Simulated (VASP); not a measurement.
# Results of a VASP single-point calculation on RbCdCl3 (strained cubic perovskite)

POSCAR

```
Rb Cd Cl
 1.0000000000000000
     5.0820572870999996    0.0000000000000000    0.0000000000000000
     0.0000000000000000    5.0820572870999996    0.0000000000000000
     0.0000000000000000    0.0000000000000000    5.3026891703999999
 Rb  Cd  Cl
   1   1   3
Cartesian
  0.0000000000000000  0.0000000000000000  0.0000000000000000
  2.5410286435499998  2.5410286435499998  2.6513445851999999
  2.5410286435499998  2.5410286435499998  0.0000000000000000
  2.5410286435499998  0.0000000000000000  2.6513445851999999
  0.0000000000000000  2.5410286435499998  2.6513445851999999
```

```json
{"gap between bands v and c": "1.79 eV", "least direct gap": "2.64 eV"}
```

Band v is the last that the valence electrons fill when counted band by band, and c is the next. Levels in eV from the top of v:

| point | v−1 | v | c | c+1 |
| --- | --- | --- | --- | --- |
| Γ | -0.86 | -0.84 | 1.79 | 5.20 |
| X | -1.01 | -1.00 | 4.67 | 6.98 |
| M | -0.44 | -0.01 | 6.58 | 7.32 |
| R | -0.20 | 0.00 | 5.84 | 6.14 |

Which of these levels of theory gave these results?
A. LDA
B. PBE with spin–orbit coupling
C. PBE
D. HSE06
E. PBEsol
F. r²SCAN
G. PBE0

C.

The INCAR was:

```
NBANDS = 29
SIGMA = 0.02
LELF = .TRUE.
LREAL = .FALSE.
ISMEAR = -1
NSW = 0
EDIFF = 1E-7
LWAVE = .FALSE.
PREC = Accurate
ISIF = 2
NELM = 120
GGA = PE
LCHARG = .TRUE.
ENCUT = 520
LASPH = .TRUE.
IBRION = -1
```

The PBE single point behind this (5 atoms in its input) took 2.5 min of wall time on one MPI rank of Intel Xeon Platinum 8488C. Launch command: `mpirun -np 1 vasp_std`. The host was shared with other jobs, which can slow a run.
